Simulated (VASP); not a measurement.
Level of theory: PBE GGA, VASP's PBE PAW potentials (set 64) (plane waves; VASP).

A VASP calculation is set up with these files.

**INCAR**
```
! general
SYSTEM  = N2
PREC    = Normal
ENCUT   = 450   ! plane-wave cut-off (eV)
LREAL   = Auto   ! projection in real space or not
LASPH   = .TRUE.
SYMPREC = 1E-4

! electronic loop
EDIFF   = 1E-6   ! SCF stop (eV)
NELM    = 100   ! most electronic steps
NELMIN  = 4
ALGO    = Normal

! smearing
ISMEAR  = 0
SIGMA   = 0.05

! functional
GGA     = PE   ! PBE

! output
LWAVE   = .FALSE.
LCHARG  = .FALSE.
LORBIT  = 11
LVHAR   = .TRUE.
```

**POSCAR**
```
N2
1
   12.0000000000     0.0000000000     0.0000000000
    0.0000000000    12.5000000000     0.0000000000
    0.0000000000     0.0000000000    13.0000000000
N
2
Direct
  0.5000000000   0.5000000000   0.5428680295
  0.5000000000   0.5000000000   0.4571319705
```

KPOINTS:
```
Automatic
0
G
1 1 1
```

POTCAR, in this order: N (PBE.64 set). Program: vasp_gam. Read from the step before: WAVECAR.

**Question.** What will the output report for the number of irreducible k-points (NKPTS), largest plane-wave count, number of space-group operations, FFT grid (NGX, NGY, NGZ)?

**Answer.** 
number of irreducible k-points (NKPTS): 1
largest plane-wave count: 21118
number of space-group operations: 8
FFT grid (NGX, NGY, NGZ): 64 × 70 × 70

The cell is a molecule in a box.
